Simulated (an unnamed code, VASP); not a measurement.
**AgC in two plane-wave programs**

Aim: how closely do two programs agree when they are given the same cell, functional and k mesh? The cell is generated by rule, not measured, and may not be a known phase. The cell is taken from a series of runs on this material, whose earlier steps may have relaxed, scaled, displaced or heated it; both programs get it as it stands.

Main program and level: unnamed code; plane waves, with VASP 6.6.1 beside it; LDA.

## Step 1: Starting point

Symmetry: C2/c, No. 15, monoclinic system. The conventional cell has a = 10.608 Å, b = 3.239 Å, c = 5.479 Å, α = 90.00°, β = 100.41°, γ = 90.00°. Nearest to Ag lie 6 C at 2.19 to 2.37 Å. Nearest to C lie 6 Ag at 2.22 to 2.32 Å. C has 6 Ag at 2.19 to 2.37 Å nearest. Farther neighbours are not listed.

## Step 2: VASP: relaxation of cell and atoms, LDA, pair 1

The relaxed volume is the usual yardstick between codes: in a stiff, nearly cubic crystal its relative difference is about their pressure difference at one cell divided by the bulk modulus.

Lines of VASP's logs that name or quote its potential files are left out.

INCAR

```
SYSTEM = AgC
PREC = Accurate
ENCUT = 600
EDIFF = 1E-07
NELM = 120
ISMEAR = 1
SIGMA = 0.15
LREAL = .FALSE.
ALGO = Normal
GGA = CA
NBANDS = 38
LASPH = .TRUE.
LORBIT = 11
LWAVE = .FALSE.
LCHARG = .FALSE.
ISIF = 3
IBRION = 2
NSW = 80
EDIFFG = -0.005
GGA_COMPAT = .FALSE.
NELMIN = 4
KPAR = 2
```

POSCAR

```
AgC
1.0
    5.3038650000     -1.6196880000      0.0000000000
    5.3038650000      1.6196880000      0.0000000000
   -0.9903890000      0.0000000000      5.3883950000
Ag C
4 4
Direct
    0.8965913645      0.3531953525      0.6232096942
    0.1034086355      0.6468046475      0.3767903058
    0.3531953909      0.8965914030      0.1232096014
    0.6468047033      0.1034086913      0.8767903986
    0.0000000471      0.5000000471      0.0000000000
    0.3121447510      0.6878553817      0.7499999536
    0.4999999913      0.9999999913      0.4999999072
    0.6878553432      0.3121447126      0.2500000464
```

KPOINTS

```
Automatic mesh
0
Gamma
10 10 6
0 0 0
```

Potentials, in the order of the species: Ag and C (LDA family, release 64).

On the command line:

```
mpirun -np 2 vasp_std
```

Numbers of over 12 decimals in the logs are rounded to 6 here.

Output:

```text
[banner, memory and clock lines left out]
running    2 mpi-ranks, on    1 nodes
 distrk:  each k-point on    1 cores,    2 groups
 distr:  one band on    1 cores,    1 groups

 POSCAR found type information on POSCAR AgC
 POSCAR found :  2 types and       8 ions
 LDA part: xc-table for (Slater(with rela. corr.)+CA(PZ))
 , standard interpolation
 POSCAR, INCAR and KPOINTS ok, starting setup
 FFT: planning ... GRIDC
 FFT: planning ... GRID_SOFT
 FFT: planning ... GRID
 WAVECAR not read
 entering main loop
       N       E                     dE             d eps       ncg     rms          rms(c)
DAV:   1     0.426266534783E+03    0.42627E+03   -0.33640E+04 13072   0.176E+03
DAV:   2    -0.224687904594E+02   -0.44874E+03   -0.43328E+03 14250   0.384E+02
DAV:   3    -0.468559467650E+02   -0.24387E+02   -0.23438E+02 14652   0.857E+01
DAV:   4    -0.473357432513E+02   -0.47980E+00   -0.47844E+00 14770   0.127E+01
DAV:   5    -0.473432635970E+02   -0.75203E-02   -0.75182E-02 15206   0.147E+00    0.297E+01
DAV:   6    -0.406063544153E+02    0.67369E+01   -0.70162E+01 15584   0.702E+01    0.294E+01
DAV:   7    -0.384512847566E+02    0.21551E+01   -0.11452E+01 14116   0.275E+01    0.130E+01
DAV:   8    -0.382556322446E+02    0.19565E+00   -0.29372E+00 15404   0.105E+01    0.373E+00
DAV:   9    -0.381781358166E+02    0.77496E-01   -0.37813E-01 14906   0.472E+00    0.109E+00
DAV:  10    -0.381692823917E+02    0.88534E-02   -0.32203E-02 14636   0.857E-01    0.752E-01
DAV:  11    -0.381634336176E+02    0.58488E-02   -0.15554E-02 14522   0.547E-01    0.316E-01
DAV:  12    -0.381623252722E+02    0.11083E-02   -0.35625E-03 16296   0.317E-01    0.825E-02
DAV:  13    -0.381622991045E+02    0.26168E-04   -0.50789E-04 16550   0.135E-01    0.323E-02
DAV:  14    -0.381622874425E+02    0.11662E-04   -0.57715E-05 14826   0.513E-02    0.101E-02
DAV:  15    -0.381622867960E+02    0.64648E-06   -0.79263E-06 14770   0.130E-02    0.320E-03
DAV:  16    -0.381622867434E+02    0.52634E-07   -0.24985E-07 10516   0.394E-03
   1 F= -.38162287E+02 E0= -.38163085E+02  d E =-.381623E+02
 curvature:   0.00 expect dE= 0.000E+00 dE for cont linesearch  0.000E+00
 trial: gam= 0.00000 g(F)=  0.175E-04 g(S)=  0.270E-03 ort = 0.000E+00 (trialstep = 0.100E+01)
 search vector abs. value=  0.288E-03
 bond charge predicted
       N       E                     dE             d eps       ncg     rms          rms(c)
DAV:   1    -0.381656819356E+02   -0.33951E-02   -0.53469E-02 13618   0.181E+00    0.387E-01
DAV:   2    -0.381626955173E+02    0.29864E-02   -0.12921E-02 14092   0.109E+00    0.246E-01
DAV:   3    -0.381624048183E+02    0.29070E-03   -0.59192E-04 14216   0.210E-01    0.125E-01
DAV:   4    -0.381623640816E+02    0.40737E-04   -0.85211E-04 14056   0.108E-01    0.324E-02
DAV:   5    -0.381623548365E+02    0.92450E-05   -0.13499E-05 14374   0.205E-02    0.298E-02
DAV:   6    -0.381623403519E+02    0.14485E-04   -0.24888E-05 14530   0.231E-02    0.160E-02
DAV:   7    -0.381623331414E+02    0.72105E-05   -0.21794E-05 15028   0.201E-02    0.840E-03
DAV:   8    -0.381623330502E+02    0.91206E-07   -0.38796E-06 14812   0.929E-03    0.778E-03
DAV:   9    -0.381623330365E+02    0.13712E-07   -0.16424E-07  9530   0.215E-03
   2 F= -.38162333E+02 E0= -.38163106E+02  d E =-.462931E-04
 trial-energy change:   -0.000046  1 .order   -0.000048   -0.000288    0.000191
 step:   0.5949(harm=  0.6009)  dis= 0.00025  next Energy=   -38.162372 (dE=-0.851E-04)
 bond charge predicted
       N       E                     dE             d eps       ncg     rms          rms(c)
DAV:   1    -0.381629245382E+02   -0.59149E-03   -0.87994E-03 13444   0.733E-01    0.156E-01
DAV:   2    -0.381624364852E+02    0.48805E-03   -0.21280E-03 14086   0.442E-01    0.994E-02
DAV:   3    -0.381623880297E+02    0.48456E-04   -0.99201E-05 14188   0.863E-02    0.501E-02
DAV:   4    -0.381623812110E+02    0.68186E-05   -0.13924E-04 14008   0.437E-02    0.131E-02
DAV:   5    -0.381623802217E+02    0.98930E-06   -0.19817E-06 14418   0.809E-03    0.125E-02
DAV:   6    -0.381623792279E+02    0.99382E-06   -0.11682E-06 14700   0.652E-03    0.101E-02
DAV:   7    -0.381623761531E+02    0.30748E-05   -0.12018E-05 14266   0.145E-02    0.610E-03
DAV:   8    -0.381623762023E+02   -0.49217E-07   -0.74077E-07 14556   0.481E-03
   3 F= -.38162376E+02 E0= -.38163159E+02  d E =-.894590E-04
 curvature:  -0.30 expect dE=-0.330E-05 dE for cont linesearch -0.524E-06
 trial: gam= 0.00000 g(F)=  0.576E-05 g(S)=  0.521E-05 ort =-0.224E-04 (trialstep = 0.919E+00)
 search vector abs. value=  0.110E-04
 reached required accuracy - stopping structural energy minimisation
```

OUTCAR, selected parts (step 2):

```text
ion  position               nearest neighbor table
   1  0.897  0.353  0.623-   6 2.19   7 2.22   8 2.24   5 2.24   7 2.32   6 2.37   3 3.11   3 3.11
                             2 3.12   2 3.19   4 3.20   4 3.20   4 3.21   3 3.26   3 3.26   2 3.26
   2  0.103  0.647  0.377-   8 2.19   7 2.22   6 2.24   5 2.24   7 2.32   8 2.37   4 3.11   4 3.11
                             1 3.12   1 3.19   3 3.20   3 3.20   3 3.21   4 3.26   4 3.26   1 3.26
   3  0.353  0.897  0.123-   8 2.19   5 2.22   6 2.24   7 2.24   5 2.32   8 2.37   1 3.11   1 3.11
                             4 3.12   4 3.19   2 3.20   2 3.20   2 3.21   1 3.26   1 3.26   4 3.26
   4  0.647  0.103  0.877-   6 2.19   5 2.22   8 2.24   7 2.24   5 2.32   6 2.37   2 3.11   2 3.11
                             3 3.12   3 3.19   1 3.20   1 3.20   1 3.21   2 3.26   2 3.26   3 3.26
   5  0.000  0.500  0.000-   3 2.22   4 2.22   2 2.24   1 2.24   3 2.32   4 2.32
   6  0.312  0.688  0.750-   1 2.19   4 2.19   3 2.24   2 2.24   1 2.37   4 2.37
   7  0.500  1.000  0.500-   2 2.22   1 2.22   3 2.24   4 2.24   2 2.32   1 2.32
   8  0.688  0.312  0.250-   2 2.19   3 2.19   4 2.24   1 2.24   2 2.37   3 2.37

  LATTYP: Found a base centered monoclinic cell.
 ALAT       =    10.6077300000
 B/A-ratio  =     0.3053788134
 C/A-ratio  =     0.5164776962
 COS(beta)  =    -0.1807722567

 Subroutine GETGRP returns: Found  4 space group operations
 (whereof  2 operations were pure point group operations)

The static configuration has the point symmetry S_2 .
 The point group associated with its full space group is C_2h.

 Found    172 irreducible k-points:

   k-points           NKPTS =    172   k-points in BZ     NKDIM =    172   number of bands    NBANDS=     38

   dimension x,y,z NGX =    48 NGY =   48 NGZ =   48
   dimension x,y,z NGXF=    96 NGYF=   96 NGZF=   96

   ENCUT  =  600.0 eV  44.10 Ry    6.64 a.u.  11.08 11.08 10.94*2*pi/ulx,y,z

   NELECT =      60.0000    total number of electrons

 k-points in reciprocal lattice and weights: Automatic mesh
   0.00000000  0.00000000  0.00000000       0.002
   0.10000000  0.00000000  0.00000000       0.007
   0.20000000  0.00000000  0.00000000       0.007
   0.30000000  0.00000000  0.00000000       0.007
   0.40000000  0.00000000  0.00000000       0.007
   0.50000000  0.00000000 -0.00000000       0.003
   0.10000000  0.10000000  0.00000000       0.003
   0.20000000  0.10000000  0.00000000       0.007
   0.30000000  0.10000000  0.00000000       0.007
[...]
-0.40000000  0.40000000  0.50000000       0.003
   0.50000000  0.50000000  0.50000000       0.002

 average (electrostatic) potential at core
       1 -71.7279       2 -71.7279       3 -71.7279       4 -71.7279       5 -51.2909
       6 -51.2790       7 -51.2909       8 -51.2790

 E-fermi :   8.4465

 k-point     1 :       0.0000    0.0000    0.0000
  band No.  band energies     occupation
    ...
     23       4.2727      2.00000
     24       4.3113      2.00000
     25       6.1176      2.00000
     26       6.1676      2.00000
     27       6.2232      2.00000
     28       8.8150     -0.00281
     29       8.8255     -0.00206
     30       9.0725     -0.00000
     31       9.4051     -0.00000
     32       9.4815     -0.00000
    ...

 k-point     2 :       0.1000    0.0000    0.0000
  band No.  band energies     occupation
    ...
     24       4.5834      2.00000
     25       6.1086      2.00000
     26       6.2753      2.00000
     27       6.4077      2.00000
     28       8.2988      2.04690
     29       8.6265     -0.07072
     30       8.8332     -0.00162
     31       9.1696     -0.00000
     32       9.3889     -0.00000
     33       9.4842     -0.00000
    ...

 k-point     3 :       0.2000    0.0000    0.0000
  band No.  band energies     occupation
    ...
     26       6.5107      2.00000
     27       7.0288      2.00000
     28       7.0823      2.00000
     29       8.0543      2.00137
     30       8.2589      2.07072
     31       9.1346     -0.00000
     32       9.3460     -0.00000
     33       9.8813     -0.00000
     34       9.9792     -0.00000
     35      10.5264     -0.00000
    ...

  Total       -0.0169714     -0.0204742     -0.0083339      0.0000000      0.0000000      0.0065930
  in kB       -0.2933225     -0.3538621     -0.1440372      0.0000000      0.0000000      0.1139486
  external PRESSURE =      -0.2637406 kB  Pullay stress =       0.0000000 kB

  energy-cutoff  :      600.00
  volume of cell :       92.70
      direct lattice vectors                 reciprocal lattice vectors
     5.306144749 -1.620361126  0.000165997     0.094229832 -0.308573189  0.017316009
     5.306144749  1.620361126  0.000165997     0.094229832  0.308573189  0.017316009
    -0.990646053  0.000000000  5.390873360    -0.000005803  0.000000000  0.185497634

 POSITION                                       TOTAL-FORCE (eV/Angst)
 -----------------------------------------------------------------------------------
      6.01420     -0.88070      3.35983         0.000230     -0.004300     -0.000271
      3.60744      0.88070      2.03138        -0.000230      0.004300      0.000271
      6.50953      0.88070      0.66439         0.000230      0.004300     -0.000271
      3.11212     -0.88070      4.72681        -0.000230     -0.004300      0.000271
      2.65307      0.81018      0.00008         0.000000      0.000000      0.000000
      4.56316      0.60904      4.04332        -0.000000      0.004743     -0.000000
      7.46389      0.81018      2.69569         0.000000      0.000000      0.000000
      5.05848     -0.60904      1.34788         0.000000     -0.004743      0.000000
 -----------------------------------------------------------------------------------
    total drift:                               -0.000408      0.000217      0.000592

  FREE ENERGIE OF THE ION-ELECTRON SYSTEM (eV)
  ---------------------------------------------------
  free  energy   TOTEN  =       -38.1623762023 eV

  energy  without entropy=      -38.1647254812  energy(sigma->0) =      -38.16315930

 reached required accuracy - stopping structural energy minimisation

 total charge
# of ion       s       p       d       tot
------------------------------------------
    1        0.490   0.485   9.026  10.001
    2        0.490   0.485   9.026  10.001
    3        0.490   0.485   9.026  10.001
    4        0.490   0.485   9.026  10.001
    5        0.926   1.258   0.000   2.184
    6        0.925   1.260   0.000   2.185
    7        0.926   1.258   0.000   2.184
    8        0.925   1.260   0.000   2.185
--------------------------------------------------
tot          5.660   6.975  36.106  48.741

[... 3 further parts left out ...]
```

[end of part 1 of 3]

[Lines on the potential files, build, host, timing and source positions are cut from VASP's logs without a mark.]

[Logs are printed without paths, hosts, clocks, repeated set-up lines and the standing remarks that a program may print on its own settings, such as how far it seeks lower states.]

[Hosts, paths, dates, database ids (printed as entryN), source tags and the programs' standing remarks are cut or masked in the printed files.]

[VASP runs that did not converge can be left out without a line of their own.]
